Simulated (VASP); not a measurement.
Calculation: PBE GGA, VASP's PBE PAW potentials (set 64) (plane waves; VASP).

A VASP calculation is set up with these files.

File KPOINTS:
```
Automatic mesh
0
Gamma
4 4 4
0 0 0
```

### POSCAR
```
GaIn7As8
1
    0.0000000000     6.1350171369     6.1350171369
    6.1350171369     0.0000000000     6.1350171369
    6.1350171369     6.1350171369     0.0000000000
In As Ga
7 8 1
Direct
  0.0002398425   0.9997601575   0.0002398425
  0.0002398425   0.9997601575   0.4997601575
  0.0002398425   0.5002398425   0.4997601575
  0.4997601575   0.9997601575   0.0002398425
  0.5000000000   0.0000000000   0.5000000000
  0.4997601575   0.5002398425   0.0002398425
  0.4997601575   0.5002398425   0.4997601575
  0.1201975192   0.1394074424   0.1201975192
  0.1251093960   0.1249635347   0.6249635347
  0.1201975192   0.6201975192   0.1201975192
  0.1201975192   0.6201975192   0.6394074424
  0.6249635347   0.1249635347   0.1251093960
  0.6249635347   0.1249635347   0.6249635347
  0.6394074424   0.6201975192   0.1201975192
  0.6249635347   0.6251093960   0.6249635347
  0.0000000000   0.5000000000   0.0000000000
```

**INCAR**
```
SYSTEM=GaIn7As8
PREC=Accurate; ENCUT=400; LREAL=Auto
LASPH=.TRUE.
EDIFF=1E-6; NELM=100; ALGO=Normal
LMAXMIX=4
ISMEAR=0; SIGMA=0.05
GGA=PE
LWAVE=.TRUE.; LCHARG=.FALSE.
```

POTCAR, in this order: In_d As Ga_d (PBE.64 set). Program: vasp_std.

**Question.** What will the output report for the number of irreducible k-points (NKPTS), largest plane-wave count, number of space-group operations, FFT grid (NGX, NGY, NGZ)?

**Answer.** 
```
Quantity                                       Value
--------------------------------------  ------------
number of irreducible k-points (NKPTS)             8
largest plane-wave count                        8412
number of space-group operations                  24
FFT grid (NGX, NGY, NGZ)                60 × 60 × 60
```
